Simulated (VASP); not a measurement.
Input for VASP

KPOINTS:
```
Automatic mesh
0
Gamma
6 6 6
0 0 0
```

**POSCAR**
```
KF
1
    0.0000000000     2.7285000000     2.7285000000
    2.7285000000     0.0000000000     2.7285000000
    2.7285000000     2.7285000000     0.0000000000
K F
1 1
Direct
  0.0000000000   0.0000000000   0.0000000000
  0.5000000000   0.5000000000   0.5000000000
```

**INCAR**
```
SYSTEM = KF
PREC = Accurate
ENCUT = 520
EDIFF = 1E-6
NELM = 100
ALGO = Normal
LREAL = .FALSE.
LASPH = .TRUE.
ISMEAR = 0
SIGMA = 0.05
LWAVE = .FALSE.
LCHARG = .FALSE.
ISIF = 2
METAGGA = R2SCAN
LEPSILON = .TRUE.
```

POTCAR, in this order: K_sv F (PBE.64 set). Program: vasp_std.

The run stops with an error.

**Question.** From the input, find the fault in this run and mend it.

**Answer.** The cause: LEPSILON was set with a meta-GGA. VASP stops with an error: You have switched on METAGGA and linear-response routines. This combination is currently not supported. If you have selected LEPSILON=.TRUE., you can try using LCALCEPS=.TRUE. instead. In all other cases, VASP will stop. SOOO sorry... ----> I REFUSE TO CONTINUE WITH THIS SICK JOB ... BYE!!! <---- To mend it, use a GGA with LEPSILON, or finite fields (LCALCEPS) with the meta-GGA. The plain static run on this cell (PBE GGA, plane waves, VASP's PBE PAW potentials (set 64)) converges, and its OSZICAR ends with
```
   1 F= -.82988337E+01 E0= -.82988337E+01  d E =-.661567E-21
```

The compound is KF in the rock salt structure. The cell was not relaxed at this level.
